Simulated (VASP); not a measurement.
## LuScO3 (strained cubic perovskite): one PBE single-point calculation in two programs

```cif
data_structure
_symmetry_space_group_name_H-M 'P 1'
_symmetry_Int_Tables_number 1
_cell_length_a 3.9458
_cell_length_b 3.9656
_cell_length_c 3.9656
_cell_angle_alpha 90.000
_cell_angle_beta 90.000
_cell_angle_gamma 90.000
_cell_volume 62.05
loop_
_atom_site_label
_atom_site_type_symbol
_atom_site_fract_x
_atom_site_fract_y
_atom_site_fract_z
_atom_site_occupancy
Lu1 Lu 0.00000 0.00000 0.00000 1
Sc1 Sc 0.50000 0.50000 0.50000 1
O1 O 0.50000 0.50000 0.00000 1
O2 O 0.50000 0.00000 0.50000 1
O3 O 0.00000 0.50000 0.50000 1
```

Each program uses its own PAW datasets. VASP's cell holds 38 valence electrons and the unnamed code's 54. The unnamed code's stress includes a Pulay correction; VASP's doesn't.

Cutoffs: 520 eV in VASP, 420 eV in the unnamed code. k meshes: 6×6×6 and 6×6×6.

|  | VASP | unnamed code |
| --- | --- | --- |
| gap between bands v and c | 2.29 eV | 2.35 eV |
| least direct gap | 2.29 eV | 2.35 eV |
| pressure | 4.5 GPa | 4.9 GPa |

Band v is the last that the valence electrons fill when counted band by band, and c is the next. Levels in eV from the top of v, the unnamed code:

| point | v−1 | v | c | c+1 |
| --- | --- | --- | --- | --- |
| Γ | -0.03 | 0.00 | 2.35 | 2.69 |
| X | -0.25 | -0.22 | 4.24 | 4.57 |
| M | -0.74 | -0.22 | 4.64 | 4.68 |
| R | -0.02 | -0.02 | 4.07 | 4.09 |

VASP:

| point | v−1 | v | c | c+1 |
| --- | --- | --- | --- | --- |
| Γ | -0.03 | 0.00 | 2.29 | 2.62 |
| X | -0.25 | -0.22 | 4.17 | 4.48 |
| M | -0.75 | -0.24 | 4.56 | 4.59 |
| R | -0.06 | -0.06 | 3.99 | 4.01 |

Cost: the PBE single point behind this (5 atoms in its input) took 81 s of wall time on one MPI rank of Intel Xeon Platinum 8488C. Command: `mpirun -np 1 vasp_std`. The host was shared with other jobs, which can slow a run.
